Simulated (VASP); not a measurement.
VASP runs on YCl3 (atoms displaced from the space group 12 structure) share one base input (LDA (Ceperley-Alder, Perdew-Zunger), plane waves, VASP's LDA PAW potentials (set 64)) and change the settings named in each case.

File POSCAR:
```
YCl3
1
    3.4585300000    -5.9823600000     0.0000000000
    3.4585300000     5.9823600000     0.0000000000
   -2.2769200000     0.0000000000     6.1762760000
Y Cl
2 6
Direct
  0.1677530000   0.8323180000   0.0154990000
  0.8282210000   0.1618350000   0.0013920000
  0.9517820000   0.5879240000   0.2351260000
  0.0619370000   0.4164650000   0.7718650000
  0.4155780000   0.0601750000   0.7621150000
  0.5782840000   0.9461110000   0.2477480000
  0.7931210000   0.7821940000   0.7366970000
  0.2033240000   0.2129780000   0.2295580000
```

### KPOINTS
```
Automatic mesh
0
Gamma
3 3 3
0 0 0
```

**INCAR**
```
LCHARG=.False.
LREAL=.False.   ! projection in real space or not
LWAVE=.False.
ISMEAR=-1
EDIFF=1E-6
PREC=Accurate
SYSTEM=YCl3
ENCUT=300
LASPH=.True.   ! aspherical one-centre terms
LMAXMIX=4   ! l cut-off of mixed one-centre charges
NELM=100   ! most electronic steps
ISIF=2   ! forces and stress, cell fixed
SIGMA=0.02   ! width (eV)
ALGO=Normal
```

POTCAR, in this order: Y_sv Cl (LDA.64 set). Program: vasp_std.

```json
[
 {"change": "base run", "E(σ→0) (eV/atom)": "-5.6649", "pressure (GPa)": "-2.71", "largest force (eV/Å)": "1.223"},
 {"change": "GGA = PS, POTCAR Y_sv Cl (PBE.64 set)", "E(σ→0) (eV/atom)": "-5.4622", "pressure (GPa)": "-1.31", "largest force (eV/Å)": "1.248"},
 {"change": "GGA_COMPAT = .FALSE., LNONCOLLINEAR = .TRUE., LSORBIT = .TRUE., MAGMOM = 0.0 0.0 0.0 0.0 0.0 0.0 0.0 0.0 0.0 0.0 0.0 0.0 0.0 0.0 0.0 0.0 0.0 0.0 0.0 0.0 0.0 0.0 0.0 0.0, program vasp_ncl", "E(σ→0) (eV/atom)": "-5.6786", "pressure (GPa)": "…", "largest force (eV/Å)": "…"},
 {"change": "KPOINTS 3×3×2 Γ-centred mesh", "E(σ→0) (eV/atom)": "-5.6649", "pressure (GPa)": "-2.71", "largest force (eV/Å)": "1.223"}
]
```

**Question.** What belongs in the gaps?

**Answer.** 
- GGA_COMPAT = .FALSE., LNONCOLLINEAR = .TRUE., LSORBIT = .TRUE., MAGMOM = 0.0 0.0 0.0 0.0 0.0 0.0 0.0 0.0 0.0 0.0 0.0 0.0 0.0 0.0 0.0 0.0 0.0 0.0 0.0 0.0 0.0 0.0 0.0 0.0, program vasp_ncl, pressure (GPa): -2.72
- GGA_COMPAT = .FALSE., LNONCOLLINEAR = .TRUE., LSORBIT = .TRUE., MAGMOM = 0.0 0.0 0.0 0.0 0.0 0.0 0.0 0.0 0.0 0.0 0.0 0.0 0.0 0.0 0.0 0.0 0.0 0.0 0.0 0.0 0.0 0.0 0.0 0.0, program vasp_ncl, largest force (eV/Å): 1.222

Energies of different potentials or functionals have different zeros.  At 300 eV the pressure can carry a Pulay error.

Left out are runs that ran out of time, are held back, or changed the cell or the kind of run, fixed moments of cells without a moment, rows past the twelfth, gaps on odd meshes, pressures of charged cells and columns that move by less than the noise.

The structure comes from a computed database's YCl3 entry; how it stands against other phases isn't given here. The cell was not relaxed at this level, its atoms were moved at random.
